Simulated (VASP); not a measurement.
A VASP calculation is set up with these files.

### INCAR
```
SYSTEM = Pd
PREC = Accurate
ENCUT = 400
EDIFF = 1E-6
NELM = 25
ALGO = VeryFast
LREAL = .FALSE.
LASPH = .TRUE.
ISMEAR = 1
SIGMA = 0.1
GGA = PE
LMAXMIX = 4
LWAVE = .FALSE.
LCHARG = .FALSE.
ISIF = 2
HFSCREEN = 0.2
AEXX = 0.25
LHFCALC = .TRUE.
PRECFOCK = Fast
ISYM = 3
```

### KPOINTS
```
Automatic mesh
0
Gamma
2 2 2
0 0 0
```

POSCAR:
```
Pd
1
    0.0000000000     1.9839000000     1.9839000000
    1.9839000000     0.0000000000     1.9839000000
    1.9839000000     1.9839000000     0.0000000000
Pd
1
Direct
  0.0000000000   0.0000000000   0.0000000000
```

POTCAR, in this order: Pd (PBE.64 set). Program: vasp_std.

What VASP printed:

### standard output
```
 POSCAR found type information on POSCAR Pd
 POSCAR found :  1 types and       1 ions
 Reading from existing POTCAR
 Reading from existing POTCAR
 LDA part: xc-table for (Slater+PW92), standard interpolation
 POSCAR, INCAR and KPOINTS ok, starting setup
 WAVECAR not read
 entering main loop
       N       E                     dE             d eps       ncg     rms          rms(c)
RMM:   1    -0.822673951669E+03   -0.82267E+03   -0.27106E+03    27   0.666E+02
RMM:   2    -0.894224986772E+03   -0.71551E+02   -0.79232E+02    27   0.202E+02
RMM:   3    -0.909755656199E+03   -0.15531E+02   -0.75747E+01    27   0.617E+01
RMM:   4    -0.909572303174E+03    0.18335E+00   -0.81494E+00    27   0.244E+01
RMM:   5    -0.909008027783E+03    0.56428E+00   -0.30066E+00    27   0.138E+01
RMM:   6    -0.909102590785E+03   -0.94563E-01   -0.13334E+00    27   0.761E+00
RMM:   7    -0.909065479357E+03    0.37111E-01   -0.12549E+00    27   0.556E+00
RMM:   8    -0.909112710063E+03   -0.47231E-01   -0.75785E-01    27   0.469E+00
RMM:   9    -0.909085761896E+03    0.26948E-01   -0.10212E+00    76   0.456E+00
RMM:  10    -0.909116427980E+03   -0.30666E-01   -0.11137E+00    77   0.403E+00
RMM:  11    -0.909119031901E+03   -0.26039E-02   -0.11071E+00    77   0.389E+00
RMM:  12    -0.909119577388E+03   -0.54549E-03   -0.11072E+00    83   0.384E+00    0.204E+01
RMM:  13     0.333071518975E+02    0.94243E+03   -0.29883E+01   107   0.577E+01    0.175E+01
RMM:  14     0.319007857451E+02   -0.14064E+01   -0.11499E+01   105   0.341E+01    0.735E+00
RMM:  15     0.353645880425E+02    0.34638E+01   -0.40923E+00    92   0.205E+01    0.475E+00
RMM:  16     0.334373356971E+02   -0.19273E+01   -0.13892E+00    87   0.115E+01    0.525E+00
RMM:  17     0.350736007291E+02    0.16363E+01   -0.28489E+00    87   0.159E+01    0.504E+00
RMM:  18     0.334342287662E+02   -0.16394E+01   -0.16074E+00    87   0.125E+01    0.507E+00
RMM:  19     0.350604332850E+02    0.16262E+01   -0.27785E+00    87   0.157E+01    0.505E+00
RMM:  20     0.334353257865E+02   -0.16251E+01   -0.16248E+00    87   0.126E+01    0.505E+00
RMM:  21     0.350622771038E+02    0.16270E+01   -0.27692E+00    87   0.157E+01    0.505E+00
RMM:  22     0.334364066170E+02   -0.16259E+01   -0.16284E+00    87   0.126E+01    0.504E+00
RMM:  23     0.350636055149E+02    0.16272E+01   -0.27642E+00    87   0.156E+01    0.504E+00
RMM:  24     0.334369621853E+02   -0.16266E+01   -0.16328E+00    87   0.127E+01    0.504E+00
RMM:  25     0.350643178776E+02    0.16274E+01   -0.27580E+00    87   0.156E+01

 -----------------------------------------------------------------------------
|                                                                             |
|           W    W    AA    RRRRR   N    N  II  N    N   GGGG   !!!           |
|           W    W   A  A   R    R  NN   N  II  NN   N  G    G  !!!           |
|           W    W  A    A  R    R  N N  N  II  N N  N  G       !!!           |
|           W WW W  AAAAAA  RRRRR   N  N N  II  N  N N  G  GGG   !            |
|           WW  WW  A    A  R   R   N   NN  II  N   NN  G    G                |
|           W    W  A    A  R    R  N    N  II  N    N   GGGG   !!!           |
|                                                                             |
|     The electronic self-consistency was not achieved in the given           |
|     number of steps (NELM). The forces and other quantities evaluated       |
|     might not be reliable so examine the results carefully. If you find     |
|     spurious results, we suggest increasing NELM, if you were close to      |
|     convergence or switching to a different ALGO or adjusting the           |
|     density mixing parameters otherwise.                                    |
|                                                                             |
 -----------------------------------------------------------------------------

   1 F= 0.35064318E+02 E0= 0.35066675E+02  d E =-.707120E-02
```

File OUTCAR:
```
------------------------ aborting loop EDIFF was not reached (unconverged)  ----------------------------
  FORCE on cell =-STRESS in cart. coord.  units (eV):
  Direction    XX          YY          ZZ          XY          YZ          ZX
  --------------------------------------------------------------------------------------
  Total      -39.5639252    -39.5639252    -39.5639252     -0.0000000      0.0000000     -0.0000000
  in kB    -4059.0147207  -4059.0147207  -4059.0147207     -0.0000000      0.0000000     -0.0000000
  external PRESSURE =   -4059.0147207 kB  Pullay stress =       0.0000000 kB
  volume of cell :       15.62
      direct lattice vectors                 reciprocal lattice vectors
     0.000000000  1.983900000  1.983900000    -0.252028832  0.252028832  0.252028832
     1.983900000  0.000000000  1.983900000     0.252028832 -0.252028832  0.252028832
     1.983900000  1.983900000  0.000000000     0.252028832  0.252028832 -0.252028832
 POSITION                                       TOTAL-FORCE (eV/Angst)
 -----------------------------------------------------------------------------------
      0.00000      0.00000      0.00000         0.000000      0.000000      0.000000
 -----------------------------------------------------------------------------------
    total drift:                               -0.005784     -0.006039     -0.009366
  FREE ENERGIE OF THE ION-ELECTRON SYSTEM (eV)
  ---------------------------------------------------
  free  energy   TOTEN  =        35.0643178776 eV

  energy  without entropy=       35.0713890808  energy(sigma->0) =       35.06667495

  exchange ACFDT corr.  =        -0.19660562  see jH, gK, PRB 81, 115126
```
(Selected blocks of OUTCAR.)

Question: Read input and log: which fault does this run have?
A) a hybrid functional was run with ALGO = VeryFast
B) NSW = 0, so the ions never move
C) LEPSILON was set for a metal
D) the lattice vectors form a left-handed set

Answer: A, a hybrid functional was run with ALGO = VeryFast. Convergence was not reached. Against the converged run on the same mesh, the energy per atom (σ→0) goes up by 38.632 eV/atom; the pressure falls by 464.71 GPa.

To mend it, set ALGO = Normal and raise NELM to 100: the mended run needs 44 steps, more than the 25 allowed here.

The mended run (HSE06 screened hybrid, plane waves, VASP's PBE PAW potentials (set 64)) converges, and its OSZICAR ends with
```
   1 F= -.35688794E+01 E0= -.35657681E+01  d E =-.933397E-02
```

The compound is Pd in the fcc structure. The cell was not relaxed at this level. The 2 × 2 × 2 mesh is far too coarse for a metal, so the mended run shows that the cycle converges, not a reliable energy or pressure for Pd.
